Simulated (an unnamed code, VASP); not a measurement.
**In2O in two plane-wave programs**

Aim: how closely do two programs agree when they are given the same cell, functional and k mesh? The cell is generated by rule, not measured, and may not be a known phase. The cell is taken from a series of runs on this material, whose earlier steps may have relaxed, scaled, displaced or heated it; both programs get it as it stands.

Main program and level: unnamed code; plane waves, with VASP 6.6.1 beside it; PBEsol.

The structure was built from a prototype and need not be the compound's stable phase.

### 1. Starting point

The structure is tetragonal, space group P4_322 (No. 95). Conventional cell: a = 5.024 Å, b = 5.024 Å, c = 10.048 Å, α = 90.00°, β = 90.00°, γ = 90.00°. O has 4 In at 2.01 to 2.38 Å nearest. In has 2 O at 2.38 Å nearest. Nearest to In lie 2 O at 2.01 Å. Farther neighbours and most contacts between anions are not listed.

Structure file:

```xyz
12
Lattice="5.0239 0.0000 0.0000 0.0000 5.0239 0.0000 0.0000 0.0000 10.0479" Properties=species:S:1:pos:R:3 pbc="T T T"
O     4.7039    0.0000    0.0000
O     0.3200    0.0000    5.0239
O     2.5120    2.8320    2.5120
O     2.5120    2.1920    7.5359
In    1.2679    1.2441    1.2560
In    1.2441    1.2679    6.2799
In    3.7798    3.7561    1.2560
In    3.7561    3.7798    6.2799
In    3.7561    1.2441    3.7679
In    3.7798    1.2679    8.7919
In    1.2441    3.7561    3.7679
In    1.2679    3.7798    8.7919
```

### 2. VASP: single point, PBEsol, pair 1

With cell and atoms fixed, the geometry can't cause a difference; cores, projectors, grids and the points listed under the comparison can.

Lines of VASP's logs that name or quote its potential files are left out.

INCAR reads:

```
SYSTEM = In2O
PREC = Accurate
ENCUT = 600
EDIFF = 1E-06
NELM = 120
ISMEAR = 1
SIGMA = 0.2
LREAL = .FALSE.
ALGO = Normal
GGA = PS
NBANDS = 79
LORBIT = 11
LWAVE = .FALSE.
LCHARG = .FALSE.
ISIF = 2
LASPH = .TRUE.
GGA_COMPAT = .FALSE.
KPAR = 2
```

POSCAR reads:

```
In2O
1.0
    5.0239327562      0.0000000000      0.0000000000
    0.0000000000      5.0239327562      0.0000000000
    0.0000000000      0.0000000000     10.0478655124
O In
4 8
Direct
    0.9363048800      0.0000000000      0.0000000000
    0.0636951200      0.0000000000      0.5000000000
    0.5000000000      0.5636951200      0.2500000000
    0.5000000000      0.4363048800      0.7500000000
    0.2523675778      0.2476324222      0.1250000000
    0.2476324222      0.2523675778      0.6250000000
    0.7523675778      0.7476324222      0.1250000000
    0.7476324222      0.7523675778      0.6250000000
    0.7476324222      0.2476324222      0.3750000000
    0.7523675778      0.2523675778      0.8750000000
    0.2476324222      0.7476324222      0.3750000000
    0.2523675778      0.7523675778      0.8750000000
```

KPOINTS reads:

```
Automatic mesh
0
Gamma
8 8 4
0 0 0
```

The projector-augmented-wave data sets are O and In_d (PBE family, release 64).

Command:

```sh
$ mpirun -np 2 vasp_std
```

Numbers of over 12 decimals in the logs are rounded to 6 here.

Log:

```text
[banner, memory and clock lines left out]
running    2 mpi-ranks, on    1 nodes
 distrk:  each k-point on    1 cores,    2 groups
 distr:  one band on    1 cores,    1 groups

 POSCAR found type information on POSCAR O In
 POSCAR found :  2 types and      12 ions
|                                                                             |
|               ----> ADVICE to this user running VASP <----                  |
|                                                                             |
|     You enforced a specific xc type in the INCAR file but a different       |
|     [... a line on the potential file left out ...]
|     I HOPE YOU KNOW WHAT YOU ARE DOING!                                     |
|                                                                             |

 LDA part: xc-table for (Slater+PW92), standard interpolation
 POSCAR, INCAR and KPOINTS ok, starting setup
 FFT: planning ... GRIDC
 FFT: planning ... GRID_SOFT
 FFT: planning ... GRID
 WAVECAR not read
 entering main loop
       N       E                     dE             d eps       ncg     rms          rms(c)
DAV:   1     0.174832488388E+04    0.17483E+04   -0.62419E+04  7168   0.242E+03
DAV:   2     0.324653133468E+03   -0.14237E+04   -0.13740E+04  7110   0.659E+02
DAV:   3    -0.936913794715E+01   -0.33402E+03   -0.31491E+03  7519   0.276E+02
DAV:   4    -0.562920798003E+02   -0.46923E+02   -0.45341E+02  9100   0.949E+01
DAV:   5    -0.577744647899E+02   -0.14824E+01   -0.14722E+01  8548   0.187E+01    0.213E+01
DAV:   6    -0.488213815184E+02    0.89531E+01   -0.41733E+01 10083   0.422E+01    0.238E+01
DAV:   7    -0.487404180226E+02    0.80963E-01   -0.78477E+00  9302   0.129E+01    0.632E+00
DAV:   8    -0.485836837362E+02    0.15673E+00   -0.19145E+00 10420   0.525E+00    0.311E+00
DAV:   9    -0.485379537308E+02    0.45730E-01   -0.23773E-01  9148   0.405E+00    0.152E+00
DAV:  10    -0.485166517115E+02    0.21302E-01   -0.65086E-02  9125   0.169E+00    0.479E-01
DAV:  11    -0.485169153740E+02   -0.26366E-03   -0.25899E-02 10198   0.646E-01    0.204E-01
DAV:  12    -0.485168326441E+02    0.82730E-04   -0.12302E-03 10044   0.199E-01    0.709E-02
DAV:  13    -0.485168424564E+02   -0.98123E-05   -0.82748E-05  8820   0.484E-02    0.436E-02
DAV:  14    -0.485168271929E+02    0.15264E-04   -0.38006E-05  8844   0.318E-02    0.129E-02
DAV:  15    -0.485168270825E+02    0.11041E-06   -0.95715E-06  6716   0.114E-02
   1 F= -.48516827E+02 E0= -.48514961E+02  d E =-.559897E-02
```

From OUTCAR (step 2):

```text
ion  position               nearest neighbor table
   1  0.936  0.000  0.000-   7 2.01  10 2.01   5 2.38  12 2.38
   2  0.064  0.000  0.500-   6 2.01  11 2.01   9 2.38   8 2.38
   3  0.500  0.564  0.250-   7 2.01  11 2.01   9 2.38   5 2.38
   4  0.500  0.436  0.750-   6 2.01  10 2.01   8 2.38  12 2.38
   5  0.252  0.248  0.125-   1 2.38   3 2.38   9 3.54  12 3.54   7 3.55   7 3.55   7 3.55   7 3.55
                            11 3.55  10 3.55  10 3.55  11 3.55  12 3.57   9 3.57
   6  0.248  0.252  0.625-   2 2.01   4 2.01  10 3.54  11 3.54   8 3.55   8 3.55   8 3.55   8 3.55
                            12 3.55  12 3.55   9 3.55   9 3.55  10 3.57  11 3.57
   7  0.752  0.748  0.125-   1 2.01   3 2.01  10 3.54  11 3.54   5 3.55   5 3.55   5 3.55   5 3.55
                             9 3.55  12 3.55  12 3.55   9 3.55  10 3.57  11 3.57
   8  0.748  0.752  0.625-   2 2.38   4 2.38   9 3.54  12 3.54   6 3.55   6 3.55   6 3.55   6 3.55
                            10 3.55  10 3.55  11 3.55  11 3.55  12 3.57   9 3.57
   9  0.748  0.248  0.375-   2 2.38   3 2.38   5 3.54   8 3.54  11 3.55  11 3.55  11 3.55  11 3.55
                             6 3.55   6 3.55   7 3.55   7 3.55   5 3.57   8 3.57
  10  0.752  0.252  0.875-   1 2.01   4 2.01   6 3.54   7 3.54  12 3.55  12 3.55  12 3.55  12 3.55
                             8 3.55   5 3.55   5 3.55   8 3.55   7 3.57   6 3.57
  11  0.248  0.748  0.375-   2 2.01   3 2.01   6 3.54   7 3.54   9 3.55   9 3.55   9 3.55   9 3.55
                             8 3.55   8 3.55   5 3.55   5 3.55   7 3.57   6 3.57
  12  0.252  0.752  0.875-   1 2.38   4 2.38   5 3.54   8 3.54  10 3.55  10 3.55  10 3.55  10 3.55
                             6 3.55   7 3.55   7 3.55   6 3.55   5 3.57   8 3.57

  LATTYP: Found a simple tetragonal cell.
 ALAT       =     5.0239327562
 C/A-ratio  =     2.0000000000

 Subroutine GETGRP returns: Found  8 space group operations
 (whereof  2 operations were pure point group operations)

The static configuration has the point symmetry C_2 .
 The point group associated with its full space group is D_4 .

 Found     45 irreducible k-points:

   k-points           NKPTS =     45   k-points in BZ     NKDIM =     45   number of bands    NBANDS=     79

   dimension x,y,z NGX =    40 NGY =   40 NGZ =   80
   dimension x,y,z NGXF=    80 NGYF=   80 NGZF=  160

   ENCUT  =  600.0 eV  44.10 Ry    6.64 a.u.  10.03 10.03 20.07*2*pi/ulx,y,z

   NELECT =     128.0000    total number of electrons

 k-points in reciprocal lattice and weights: Automatic mesh
   0.00000000  0.00000000  0.00000000       0.004
   0.12500000  0.00000000  0.00000000       0.016
   0.25000000  0.00000000  0.00000000       0.016
   0.37500000  0.00000000  0.00000000       0.016
   0.50000000  0.00000000  0.00000000       0.008
   0.12500000  0.12500000  0.00000000       0.016
   0.25000000  0.12500000  0.00000000       0.031
   0.37500000  0.12500000  0.00000000       0.031
   0.50000000  0.12500000  0.00000000       0.016
[...]
0.50000000  0.37500000  0.50000000       0.016
   0.50000000  0.50000000  0.50000000       0.004

 average (electrostatic) potential at core
       1 -69.6563       2 -69.6563       3 -69.6563       4 -69.6563       5 -94.4982
       6 -94.8946       7 -94.8946       8 -94.4982       9 -94.4982      10 -94.8946
      11 -94.8946      12 -94.4982

 E-fermi :   6.2597

 k-point     1 :       0.0000    0.0000    0.0000
  band No.  band energies     occupation
    ...
     60       4.3725      2.00000
     61       4.5023      2.00000
     62       6.0952      1.99128
     63       6.0952      1.99128
     64       6.2252      1.28770
     65       7.0542     -0.00000
     66       7.7095     -0.00000
     67       7.7095     -0.00000
     68       8.6140     -0.00000
     69       8.8268     -0.00000
    ...

 k-point     2 :       0.1250    0.0000    0.0000
  band No.  band energies     occupation
    ...
     59       3.7427      2.00000
     60       4.5485      2.00000
     61       4.6623      2.00000
     62       5.7534      2.00201
     63       5.8774      2.02105
     64       6.5105     -0.07066
     65       7.1803     -0.00000
     66       7.5613     -0.00000
     67       7.6199     -0.00000
     68       8.3948     -0.00000
    ...

 k-point     3 :       0.2500    0.0000    0.0000
  band No.  band energies     occupation
    ...
     59       3.6260      2.00000
     60       4.8545      2.00000
     61       4.9376      2.00000
     62       5.4323      2.00000
     63       5.5691      2.00001
     64       6.7238     -0.00497
     65       7.3014     -0.00000
     66       7.4019     -0.00000
     67       7.6049     -0.00000
     68       8.0993     -0.00000
    ...

  Total        4.5524562      4.5524562      4.4404315      0.0000000      0.0000000      0.0000000
  in kB       28.7603994     28.7603994     28.0526768      0.0000000      0.0000000      0.0000000
  external PRESSURE =      28.5244919 kB  Pullay stress =       0.0000000 kB

  energy-cutoff  :      600.00
  volume of cell :      253.61
      direct lattice vectors                 reciprocal lattice vectors
     5.023932756  0.000000000  0.000000000     0.199047250  0.000000000  0.000000000
     0.000000000  5.023932756  0.000000000     0.000000000  0.199047250  0.000000000
     0.000000000  0.000000000 10.047865512     0.000000000  0.000000000  0.099523625

 POSITION                                       TOTAL-FORCE (eV/Angst)
 -----------------------------------------------------------------------------------
      4.70393      0.00000      0.00000         0.361603     -0.000000     -0.000000
      0.32000      0.00000      5.02393        -0.361603     -0.000000     -0.000000
      2.51197      2.83197      2.51197        -0.000000     -0.361603     -0.000000
      2.51197      2.19197      7.53590        -0.000000      0.361603     -0.000000
      1.26788      1.24409      1.25598        -0.025690      0.025690     -0.000000
      1.24409      1.26788      6.27992        -0.445260      0.445260      0.000000
      3.77984      3.75606      1.25598         0.445260     -0.445260     -0.000000
      3.75606      3.77984      6.27992         0.025690     -0.025690     -0.000000
      3.75606      1.24409      3.76795         0.025690      0.025690     -0.000000
      3.77984      1.26788      8.79188         0.445260      0.445260     -0.000000
      1.24409      3.75606      3.76795        -0.445260     -0.445260     -0.000000
      1.26788      3.77984      8.79188        -0.025690     -0.025690     -0.000000
 -----------------------------------------------------------------------------------
    total drift:                               -0.000000      0.000000      0.000000

  FREE ENERGIE OF THE ION-ELECTRON SYSTEM (eV)
  ---------------------------------------------------
  free  energy   TOTEN  =       -48.5168270825 eV

  energy  without entropy=      -48.5112281077  energy(sigma->0) =      -48.51496076

 total charge
# of ion       s       p       d       tot
------------------------------------------
    1        1.591   3.399   0.000   4.990
    2        1.591   3.399   0.000   4.990
    3        1.591   3.399   0.000   4.990
    4        1.591   3.399   0.000   4.990
    5        0.961   0.422   9.879  11.262
    6        0.821   0.613   9.964  11.398
    7        0.821   0.613   9.964  11.398
    8        0.961   0.422   9.879  11.262
    9        0.961   0.422   9.879  11.262
   10        0.821   0.613   9.964  11.398
   11        0.821   0.613   9.964  11.398
   12        0.961   0.422   9.879  11.262
--------------------------------------------------
tot         13.489  17.740  79.371 110.600

[... 3 further parts left out ...]
```

The run ends at a pressure of 2.85 GPa, with forces up to 0.63 eV/Å.

### 3. The unnamed code: single point, PBEsol, pair 1

The unnamed code runs on its default PAW (the set named soft_2) files.

The same cell, functional, mesh and smearing now go to the unnamed code, which takes its cutoff from its data sets.

input.yaml reads:

```yaml
crystal:
  lattice:
    - [5.0239327562, 0.0, 0.0]
    - [0.0, 5.0239327562, 0.0]
    - [0.0, 0.0, 10.0478655124]
  atoms:
    - { symbol: O, position: [-0.06369512, 0.0, 0.0] }
    - { symbol: O, position: [0.06369512, 0.0, 0.5] }
    - { symbol: O, position: [0.5, 0.56369512, 0.25] }
    - { symbol: O, position: [0.5, 0.43630488, 0.75] }
    - { symbol: In, position: [0.2523675778, 0.2476324222, 0.125] }
    - { symbol: In, position: [0.2476324222, 0.2523675778, 0.625] }
    - { symbol: In, position: [0.7523675778, 0.7476324222, 0.125] }
    - { symbol: In, position: [0.7476324222, 0.7523675778, 0.625] }
    - { symbol: In, position: [0.7476324222, 0.2476324222, 0.375] }
    - { symbol: In, position: [0.7523675778, 0.2523675778, 0.875] }
    - { symbol: In, position: [0.2476324222, 0.7476324222, 0.375] }
    - { symbol: In, position: [0.2523675778, 0.7523675778, 0.875] }
kpoints:
  mp_grid: { grid: [8, 8, 4] }
hamiltonian:
  xc: pbesol
scf:
  occupations: { method: methfessel_paxton, width: 0.2 }
output:
  forces: true
  stress: true
  eigenvalues: true
```

Command:

```sh
$ dft run input.yaml --threads 8 --pin off --max-ram 14336MiB --backend cpu --events-out ev --progress --plain --runs-dir out
```

Log:

```text
Engine: dft, x86_64-unknown-linux-gnu
Pseudopotentials: kind: paw
Pseudopotential: O, paw, valence charge 6, recommended cutoff 420 eV (normal), O.paw
Pseudopotential: In, paw, valence charge 13, recommended cutoff 420 eV (normal), In.paw
Functional definition: PBEsol
  exchange = pbesol_x
  correlation = pbesol_c
Crystal: 12 atoms, lattice volume = 253.607 Å³
Basis set: ecut = 420 eV, 5013 PW (Γ), exchange–correlation on 72×72×144 points (8 copies of the dense FFT grid, shifted against one another)
Bands: 77, of which v1, the nominal top of the filled ones, is band 64 counted from 1 (63 counted from 0)
Symmetry: 8 space group operations
Space group: P4322 (ITA 95), of the structure as read, at distance tolerance 6.3e-5 Å
k-points: 45 of 256 (time reversal used)
Non-local potential: O, projectors of the file, l = 0: 2, l = 1: 2, l = 2: 1
Non-local potential: In, projectors of the file, l = 0: 2, l = 1: 2, l = 2: 2, l = 3: 2
PAW form: soft (Blöchl's): semilocal exchange-correlation on the pseudo side does not see the compensation charge
PAW frozen core: O, regenerated for the run's functional, and the local potential with it (the file was generated under x = pbe(κ = 0.804, μ = 0.219515), c = pbe(β = 0.066725))
PAW frozen core: In, regenerated for the run's functional, and the local potential with it (the file was generated under x = pbe(κ = 0.804, μ = 0.219515), c = pbe(β = 0.066725))
PAW one-centre angular grid: O, 110 points (default); XC on 64 Gauss nodes
PAW one-centre angular grid: In, 590 points (default); XC on 64 Gauss nodes
Initial density: superposition of atomic densities (neutral atoms: chi_scale 0, normalization atom), corrected by the library's trained network
Initial wavefunctions: pseudopotential atomic-orbital guess
Functional: x = pbesol(κ = 0.804, μ = 0.123457), c = pbesol(β = 0.046)
SCF iter   1: F=—  HF=-46440.334159 eV  |F-HF|=—  |Δ(HF+E_count)|=         —  Δρ=1.26e-2  dr2=3.52e-1  ethr=1.77e-3  ⟨swp⟩=7.1  Hψ=12979  notcnv=0
preconditioner: auto → Kerker (q_TF=auto, 2.434 Å⁻¹)  [metal: Δε(μ)=0.012 eV  Ē_g=14.153 eV  σ=0.200 eV  W_gap=0.05  n_scr=54 (ndim 8)  ℏωp=26.4 eV  f_vac=0.000  D(μ)=5.63/eV (n_scr^D=38)]
SCF iter   2: F=—  HF=-46440.262803 eV  |F-HF|=—  |Δ(HF+E_count)|=   7.14e-2  S|Δr|=    0.00e0  Δρ=4.72e-3  dr2=5.87e-2  ethr=2.75e-4  ⟨swp⟩=1.3  Hψ=4475  notcnv=0
SCF iter   3: F=—  HF=-46440.253642 eV  |F-HF|=—  |Δ(HF+E_count)|=   9.16e-3  S|Δr|=    0.00e0  Δρ=1.17e-3  dr2=3.43e-3  ethr=4.58e-5  ⟨swp⟩=2.8  Hψ=6012  notcnv=0
SCF iter   4: F=—  HF=-46440.253214 eV  |F-HF|=—  |Δ(HF+E_count)|=   4.28e-4  S|Δr|=    0.00e0  Δρ=4.52e-4  dr2=4.92e-4  ethr=2.68e-6  ⟨swp⟩=2.0  Hψ=6013  notcnv=0
SCF iter   5: F=—  HF=-46440.253117 eV  |F-HF|=—  |Δ(HF+E_count)|=   9.74e-5  S|Δr|=    0.00e0  Δρ=7.34e-5  dr2=1.16e-5  ethr=3.84e-7  ⟨swp⟩=2.0  Hψ=6160  notcnv=0
SCF iter   6: F=—  HF=-46440.253199 eV  |F-HF|=—  |Δ(HF+E_count)|=   8.20e-5  S|Δr|=    0.00e0  Δρ=3.69e-5  dr2=2.44e-6  ethr=9.08e-9  ⟨swp⟩=2.0  Hψ=5958  notcnv=0
SCF iter   7: F=—  HF=-46440.253199 eV  |F-HF|=—  |Δ(HF+E_count)|=   4.27e-7  S|Δr|=    0.00e0  Δρ=5.99e-6  dr2=1.27e-7  ethr=1.91e-9  ⟨swp⟩=2.0  Hψ=6160  notcnv=0
SCF iter   8: F=-46440.253199 eV  HF=-46440.253199 eV  |F-HF|=6.33e-9  |Δ(HF+E_count)|=   2.14e-9  S|Δr|=    0.00e0  Δρ=1.87e-6  dr2=9.76e-9  ethr=7.81e-11  ⟨swp⟩=10.1  Hψ=14432  notcnv=0
SCF 1 converged in 8 iterations: F = -46440.253199 eV  dr2 = 9.76e-9
  greatest PAW one-centre occupation: 0.986 electrons in one spin orbital (limit 2), on the In atom at site 7 (counted from 0), in its partial waves of l = 2
SCF converged after 8 iterations
Stability not checked: this state was not tested for a lower state beside it, because cold or Methfessel-Paxton smearing, or corrected tetrahedra, fill the levels in a way that the test cannot read (fill_not_monotonic; see scf.lower_state_search)
Free energy (F): -46440.253199 eV
Harris-Foulkes:  -46440.253199 eV  (|F-HF|=6.33e-9)
Internal energy: -46440.247406 eV  (E = F + TS)
E sigma→0 (E₀):  -46440.251750 eV
Entropy (-TS):   -0.005793 eV (-0.483 meV/atom)
Fermi energy:    8.884263 eV
--- Per-component energies (eV) ---
  E_band       = -331.528372
  E_kinetic    = 2639.425334
  E_local      = -10871.777022  (includes V_loc(G=0)·N_el)
  E_nonlocal   = 3147.292167
  E_hartree    = 4241.184011
  E_xc         = -1994.481471
  E_vxc        = -1166.419528  (∫ρ·V_xc dr)
  E_paw        = -33280.799049  (= ΣΔE_a)
  E_vpaw       = -2562.435775  (= ΣTr[D̂ρ^β])
  E_aug_tail   = 0.009780  (compensation charges beyond the density's cutoff)
  E_ewald      = -10323.129526
  E_core_change = 2.028372  (= ΣΔE_core)
  E_smearing   = -0.005793  (= −TS)
  E_closure    = -0.000000  (closes the sum)
  Σ components = -46440.253199   (vs F -46440.253199, Δ=0.00e0)
--- Forces (eV/Å), atoms counted from 1 ---
  atom   1  O      0.32750361     0.00000000     0.00000000
  atom   2  O     -0.32750361     0.00000000     0.00000000
  atom   3  O      0.00000000    -0.32750361     0.00000000
  atom   4  O      0.00000000     0.32750361    -0.00000000
  atom   5  In    -0.02686613     0.02686613    -0.00000000
  atom   6  In    -0.43652335     0.43652335     0.00000000
  atom   7  In     0.43652335    -0.43652335    -0.00000000
  atom   8  In     0.02686613    -0.02686613     0.00000000
  atom   9  In     0.02686613     0.02686613    -0.00000000
  atom  10  In     0.43652335     0.43652335     0.00000000
  atom  11  In    -0.43652335    -0.43652335    -0.00000000
  atom  12  In    -0.02686613    -0.02686613    -0.00000000
  max |Σ_I F_I| component: 6.94e-17 eV/Å
--- Stress (GPa, compression-positive) ---
        2.766538       0.000000       0.000000
        0.000000       2.766538       0.000000
        0.000000       0.000000       2.656616
  P = ⅓ Tr σ = 2.7299 GPa (27.299 kbar)
--- Band table (eV; the first three rows and the last of 45) ---
  k-point 0: bands = [... 60 lower, 7.1303, 8.7202, 8.7202, 8.8465, 9.6812, 10.3345, 10.3346, 11.2360, ... 9 higher]
  k-point 1: bands = [... 60 lower, 7.2560, 7.9981, 8.9820, 9.5402, 9.7521, 10.1636, 10.3388, 10.8062, ... 9 higher]
  k-point 2: bands = [... 60 lower, 7.4537, 7.4537, 9.4597, 9.4597, 9.9379, 9.9379, 10.5565, 10.5565, ... 9 higher]
  k-point 44: bands = [... 60 lower, 8.2008, 8.2008, 8.4018, 8.4018, 8.7566, 8.7566, 9.2837, 9.2837, ... 9 higher]
```

Run time: 6.2 s. Hardware: 8 threads of Intel Xeon Platinum 8488C (Sapphire Rapids), shared host; peak memory 1.5 GiB.

The run ends at a pressure of 2.73 GPa, with forces up to 0.62 eV/Å.

### 4. Differences

Known differences besides the potentials themselves: the cutoff is 420 eV in the unnamed code and 600 eV in VASP; the unnamed code makes its cores anew for this functional, VASP keeps those of its PBE data sets. Total energies have different zeros and are not compared.

The two programs side by side:

```tsv
quantity	unnamed code	VASP	difference
pressure (GPa)	2.73	2.85	-0.12
```

Forces on 8 of the 12 atoms, those with the largest forces and the largest differences (eV/Å; atoms numbered as in POSCAR):

```tsv
atom	unnamed code x, y, z	VASP x, y, z
O1	0.328, 0.000, 0.000	0.362, 0.000, 0.000
O2	-0.328, 0.000, 0.000	-0.362, 0.000, 0.000
O3	0.000, -0.328, 0.000	0.000, -0.362, 0.000
O4	0.000, 0.328, 0.000	0.000, 0.362, 0.000
In6	-0.437, 0.437, 0.000	-0.445, 0.445, 0.000
In7	0.437, -0.437, 0.000	0.445, -0.445, 0.000
In10	0.437, 0.437, 0.000	0.445, 0.445, 0.000
In11	-0.437, -0.437, 0.000	-0.445, -0.445, 0.000
```

The forces differ by 12 meV/Å r.m.s., which is 5.0 % of the r.m.s. force of 0.242 eV/Å (both taken over all components).

[end of part 1 of 2]

[Lines on the potential files, build, host, timing and source positions are cut from VASP's logs without a mark.]

[Logs are printed without paths, hosts, clocks, repeated set-up lines and the standing remarks that a program may print on its own settings, such as how far it seeks lower states.]

[Hosts, paths, dates, database ids (printed as entryN), source tags and the programs' standing remarks are cut or masked in the printed files.]

[VASP runs that did not converge can be left out without a line of their own.]
